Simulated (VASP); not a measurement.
# SiSn2 (Fm-3m) in VASP: single point with PBE+D3(BJ)

Aim: the single point of SiSn2 with PBE+D3(BJ).

Everything below comes from runs of VASP 6.6.1. Logs are shortened: lines on timing, memory, paths and dates and some standing lists are left out, and cuts for length are marked.

## (1) The cell of the first run

The structure is cubic, space group Fm-3m (No. 225). Conventional cell: a = 6.817 Å, b = 6.817 Å, c = 6.817 Å, α = 90.00°, β = 90.00°, γ = 90.00°. Within 3.9 Å of Si (site symmetry m-3m) lie 8 Sn at 2.95 Å. Sn (site symmetry -43m) has 4 Si at 2.95 Å and 6 Sn at 3.41 Å within 3.9 Å.

## (2) Single point, PBE+D3(BJ)

Input file INCAR:

```
PREC = Accurate
ENCUT = 500
EDIFF = 1E-6
ISMEAR = -1
SIGMA = 0.15
LREAL = False
LASPH = True
NELM = 120
ALGO = Normal
ISIF = 2
LWAVE = False
LCHARG = False
GGA = PE
IVDW = 12
NBANDS = 23
GGA_COMPAT = False
```

Input file KPOINTS:

```
Automatic mesh
0
Gamma
  10 10 10
```

Input file POSCAR:

```
SiSn2
1.0
    0.0000000000      3.4085000000      3.4085000000
    3.4085000000      0.0000000000      3.4085000000
    3.4085000000      3.4085000000      0.0000000000
Si Sn
1 2
Direct
    0.0000000000      0.0000000000      0.0000000000
    0.2500000000      0.2500000000      0.2500000000
    0.7500000000      0.7500000000      0.7500000000
```

Potentials or basis: VASP PAW PBE potentials, release 64 (Si, Sn_d).

Run with:

```console
> cat potpaw_PBE.64/Si/POTCAR potpaw_PBE.64/Sn_d/POTCAR > POTCAR
> mpirun -np 1 vasp_std > vasp.out
```

OUTCAR:

```text
PREC = Accurate
   ENCUT = 500
   EDIFF = 1E-6
   ISMEAR = -1
   LREAL = False
   LASPH = True
   NELM = 120
   ISIF = 2
   GGA = PE
   IVDW = 12
 IVDW          = 12

 ion  position               nearest neighbor table
   1  0.000  0.000  0.000-   3 2.95   3 2.95   3 2.95   2 2.95   3 2.95   2 2.95   2 2.95   2 2.95

   2  0.250  0.250  0.250-   1 2.95   1 2.95   1 2.95   1 2.95   3 3.41   3 3.41   3 3.41   3 3.41
                             3 3.41   3 3.41
   3  0.750  0.750  0.750-   1 2.95   1 2.95   1 2.95   1 2.95   2 3.41   2 3.41   2 3.41   2 3.41
                             2 3.41   2 3.41

  LATTYP: Found a face centered cubic cell.
 ALAT       =     6.8170000000

  Lattice vectors:

 A1 = (   0.0000000000,   3.4085000000,   3.4085000000)
 A2 = (   3.4085000000,   0.0000000000,   3.4085000000)
 A3 = (   3.4085000000,   3.4085000000,   0.0000000000)

Analysis of symmetry for initial positions (statically):
=====================================================================
 Subroutine PRICEL returns:
 Original cell was already a primitive cell.

 Routine SETGRP: Setting up the symmetry group for a
 face centered cubic supercell.

 Subroutine GETGRP returns: Found 48 space group operations
 (whereof 48 operations were pure point group operations)
 out of a pool of 48 trial point group operations.

The static configuration has the point symmetry O_h .

Analysis of symmetry for dynamics (positions and initial velocities):
=====================================================================
 Subroutine PRICEL returns:
 Original cell was already a primitive cell.

 Routine SETGRP: Setting up the symmetry group for a
 face centered cubic supercell.

 Subroutine GETGRP returns: Found 48 space group operations
 (whereof 48 operations were pure point group operations)
 out of a pool of 48 trial point group operations.

The dynamic configuration has the point symmetry O_h .

 Subroutine INISYM returns: Found 48 space group operations
 (whereof 48 operations are pure point group operations),
 and found     1 'primitive' translations

----------------------------------------------------------------------------------------

                                     Primitive cell

  volume of cell :      79.1990

  direct lattice vectors                    reciprocal lattice vectors
     0.000000000  3.408500000  3.408500000    -0.146692093  0.146692093  0.146692093
     3.408500000  0.000000000  3.408500000     0.146692093 -0.146692093  0.146692093
     3.408500000  3.408500000  0.000000000     0.146692093  0.146692093 -0.146692093

  length of vectors
     4.820346927  4.820346927  4.820346927     0.254078159  0.254078159  0.254078159

  position of ions in fractional coordinates (direct lattice)
     0.000000000  0.000000000  0.000000000
     0.250000000  0.250000000  0.250000000
     0.750000000  0.750000000  0.750000000

  ion indices of the primitive-cell ions
   primitive index   ion index
                 1           1
                 2           2
                 3           3

----------------------------------------------------------------------------------------

 KPOINTS: Automatic mesh

Automatic generation of k-mesh.
 Grid dimensions read from file:
 generate k-points for:   10   10   10

 Generating k-lattice:

  Cartesian coordinates                     Fractional coordinates (reciprocal lattice)
    -0.014669209  0.014669209  0.014669209     0.100000000  0.000000000  0.000000000
     0.014669209 -0.014669209  0.014669209     0.000000000  0.100000000  0.000000000
     0.014669209  0.014669209 -0.014669209     0.000000000  0.000000000  0.100000000

  Length of vectors
     0.025407816  0.025407816  0.025407816

  Shift w.r.t. Gamma in fractional coordinates (k-lattice)
     0.000000000  0.000000000  0.000000000

 Subroutine IBZKPT returns following result:
 ===========================================

 Found     47 irreducible k-points:

 Following reciprocal coordinates:
            Coordinates               Weight
  0.000000  0.000000  0.000000      1.000000
  0.100000  0.000000  0.000000      8.000000
  0.200000  0.000000  0.000000      8.000000
  0.300000  0.000000  0.000000      8.000000
  0.400000  0.000000  0.000000      8.000000
  0.500000  0.000000  0.000000      4.000000
[... 16 lines left out ...]
  0.300000  0.300000  0.000000      6.000000
  0.400000  0.300000  0.000000     24.000000
 [... further k-points ...]
   k-points           NKPTS =     47   k-points in BZ     NKDIM =     47   number of bands    NBANDS=     23
   number of dos      NEDOS =    301   number of ions     NIONS =      3
   total plane-waves  NPLWV =  46656
   dimension x,y,z NGX =    36 NGY =   36 NGZ =   36
   dimension x,y,z NGXF=    72 NGYF=   72 NGZF=   72
   ions per type =               1   2
   NGX,Y,Z   is equivalent  to a cutoff of  12.42, 12.42, 12.42 a.u.
   NGXF,Y,Z  is equivalent  to a cutoff of  24.83, 24.83, 24.83 a.u.
 SYSTEM =  unknown system
   PREC   = accura    normal or accurate (medium, high low for compatibility)
   ISTART =      0    job   : 0-new  1-cont  2-samecut
   ICHARG =      2    charge: 1-file 2-atom 10-const
   ISPIN  =      1    spin polarized calculation?
   LNONCOLLINEAR =      F non collinear calculations
   LSORBIT =      F    spin-orbit coupling
   LASPH  =      T    aspherical Exc in radial PAW
   ENCUT  =  500.0 eV  36.75 Ry    6.06 a.u.   8.79  8.79  8.79*2*pi/ulx,y,z
   NELM   =    120;   NELMIN=  2; NELMDL= -5     # of ELM steps
   EDIFF  = 0.1E-05   stopping-criterion for ELM
   LREAL  =      F    real-space projection
   EDIFFG = 0.1E-04   stopping-criterion for IOM
   NSW    =      0    number of steps for IOM
   IBRION =     -1    ionic relax: 0-MD 1-quasi-New 2-CG
   NFREE  =      0    steps in history (QN), initial steepest desc. (CG)
   ISIF   =      2    stress and relaxation
   ISYM   =      2    0-nonsym 1-usesym 2-fastsym
   POTIM  = 0.5000    time-step for ionic-motion
   TEBEG  =    0.0;   TEEND  =   0.0 temperature during run
   PSTRESS=    0.0 pullay stress
   NELECT =      32.0000    total number of electrons
   NUPDOWN=      -1.0000    fix difference up-down
   EMIN   =  10.00;   EMAX   =-10.00  energy-range for DOS
   EFERMI =   0.00;   METHOD = LEGACY
   ISMEAR =    -1;   SIGMA  =   0.15  broadening in eV -4-tet -1-fermi 0-gaus
   EFERMI_NEDOS =   21; number of points for ismear=-14 and -15
   IALGO  =     38    algorithm
   IMIX   =      4    mixing-type and parameters
     AMIX     =   0.40;   BMIX     =  1.00
     AMIX_MAG =   1.60;   BMIX_MAG =  1.00
  volume/ion in A,a.u.               =      26.40       178.15
  Fermi-wavevector in a.u.,A,eV,Ry     =   1.210277  2.287092 19.929419  1.464771
  Thomas-Fermi vector in A             =   2.345829
   LORBIT       =      0    0 simple, 1 ext, 2 COOP (PROOUT), +10 PAW based schemes
   GGA     = PE    functional components
   LHFCALC =     F    Hartree Fock is set to
   AEXX    =    0.0000 exact exchange contribution
   IVDW    =    12    specifies the selected vdW correction
   LEPSILON=     F    determine dielectric tensor
   LRPA    =     F    only Hartree local field effects (RPA)
 non-spin polarized calculation
  energy-cutoff  :      500.00
  volume of cell :       79.20
 maximum number of plane-waves:      2044
   NGX = 17   NGY = 17   NGZ = 17

 number of electron      31.9999996 magnetization

 Free energy of the ion-electron system (eV)
  ---------------------------------------------------
  ext. energy  EPLUGINS =         0.00000000
  ---------------------------------------------------
  free energy    TOTEN  =       -12.25205078 eV

  energy without entropy =      -12.13756832  energy(sigma->0) =      -12.19480955

 E-fermi :   6.9140     XC(G=0):  -9.7723

 val. band max:        6.8969078511   @ k =  -0.4000   0.1000   0.0000
 cond. band min:       6.9180947262   @ k =   0.2000   0.2000   0.0000
 fundamental gap:      0.0211868751
 Fermi energy:         6.9139541227

 k-point     1 :       0.0000    0.0000    0.0000
  band No.  band energies     occupation
      1     -14.6407      2.00000
      2     -14.6407      2.00000
      3     -14.5888      2.00000
      4     -14.5888      2.00000
      5     -14.5888      2.00000
      6     -14.5004      2.00000
[... 15 lines left out ...]
     22      10.7213      0.00000
     23      12.0371      0.00000

 k-point     2 :       0.1000    0.0000    0.0000
  band No.  band energies     occupation
      1     -14.6358      2.00000
      2     -14.6358      2.00000
      3     -14.5869      2.00000
      4     -14.5865      2.00000
      5     -14.5865      2.00000
      6     -14.5024      2.00000
[... 15 lines left out ...]
     22      10.5452      0.00000
     23      12.7535      0.00000

 k-point     3 :       0.2000    0.0000    0.0000
  band No.  band energies     occupation
      1     -14.6216      2.00000
      2     -14.6216      2.00000
      3     -14.5812      2.00000
      4     -14.5795      2.00000
      5     -14.5795      2.00000
      6     -14.5083      2.00000
[... 15 lines left out ...]
     22      10.5805      0.00000
     23      14.0489      0.00000

 k-point     4 :       0.3000    0.0000    0.0000
  band No.  band energies     occupation
      1     -14.5994      2.00000
      2     -14.5994      2.00000
      3     -14.5719      2.00000
      4     -14.5688      2.00000
      5     -14.5688      2.00000
      6     -14.5177      2.00000
[... 15 lines left out ...]
     22      11.7241      0.00000
     23      14.9887      0.00000

 k-point     5 :       0.4000    0.0000    0.0000
  band No.  band energies     occupation
      1     -14.5714      2.00000
      2     -14.5714      2.00000
      3     -14.5603      2.00000
      4     -14.5558      2.00000
      5     -14.5558      2.00000
      6     -14.5295      2.00000
[... 434 lines left out ...]
 k-point    22 :      -0.2000    0.2000    0.0000
  band No.  band energies     occupation
      1     -14.6159      2.00000
      2     -14.5758      2.00000
      3     -14.5748      2.00000
      4     -14.5707      2.00000
      5     -14.5545      2.00000
      6     -14.5305      2.00000
[... 15 lines left out ...]
     22      13.0095      0.00000
     23      13.6523      0.00000

 k-point    23 :       0.3000    0.3000    0.0000
  band No.  band energies     occupation
      1     -14.6360      2.00000
      2     -14.5961      2.00000
      3     -14.5581      2.00000
      4     -14.5547      2.00000
      5     -14.5547      2.00000
      6     -14.5272      2.00000
[... 15 lines left out ...]
     22      12.6435      0.00000
     23      12.9870      0.00000

 k-point    24 :       0.4000    0.3000    0.0000
  band No.  band energies     occupation
      1     -14.6304      2.00000
      2     -14.5949      2.00000
      3     -14.5469      2.00000
      4     -14.5465      2.00000
      5     -14.5456      2.00000
      6     -14.5385      2.00000
[... 15 lines left out ...]
     22      12.6971      0.00000
     23      13.5495      0.00000

 [... further k-points ...]

------------------------ aborting loop because EDIFF is reached ----------------------------------------

 Edisp (eV)   -1.00500

 E8    (eV) :    -0.4629

  FORCE on cell =-STRESS in cart. coord.  units (eV):
  Direction    XX          YY          ZZ          XY          YZ          ZX
  --------------------------------------------------------------------------------------
  -------------------------------------------------------------------------------------
  Total      -0.94336    -0.94336    -0.94336     0.00000     0.00000     0.00000
  in kB     -19.08394   -19.08394   -19.08394     0.00000     0.00000     0.00000
  external pressure =      -19.08 kB  Pullay stress =        0.00 kB

 VOLUME and BASIS-vectors are now :
 -----------------------------------------------------------------------------
  energy-cutoff  :      500.00
  volume of cell :       79.20
      direct lattice vectors                 reciprocal lattice vectors
     0.000000000  3.408500000  3.408500000    -0.146692093  0.146692093  0.146692093
     3.408500000  0.000000000  3.408500000     0.146692093 -0.146692093  0.146692093
     3.408500000  3.408500000  0.000000000     0.146692093  0.146692093 -0.146692093

 POSITION                                       TOTAL-FORCE (eV/Angst)
 -----------------------------------------------------------------------------------
      0.00000      0.00000      0.00000        -0.000000      0.000000     -0.000000
      1.70425      1.70425      1.70425        -0.000000     -0.000000     -0.000000
      5.11275      5.11275      5.11275         0.000000      0.000000      0.000000
 -----------------------------------------------------------------------------------
    total drift:                                0.000000      0.000000      0.000000

  FREE ENERGIE OF THE ION-ELECTRON SYSTEM (eV)
  ---------------------------------------------------
  free  energy   TOTEN  =       -13.2570532118 eV

  energy  without entropy=      -13.1425707456  energy(sigma->0) =      -13.19981198
```

Run time: 49 s. Hardware: 1 thread of Intel Xeon (Emerald Rapids), shared host; peak memory 0.25 GiB.

What came out:

| Item | Value |
| --- | --- |
| Free energy | -13.2571 eV |
| Pressure | -1.9 GPa |
| Band gap on the k mesh | zero (bands 16 and 17 overlap by 1.76 eV) |
| Dispersion energy per atom | -0.335 eV |

Caveat: spin-orbit coupling is left out, which moves the levels of the heavy elements.

The gap in the log of VASP goes by the Fermi energy; the results here count the filled bands.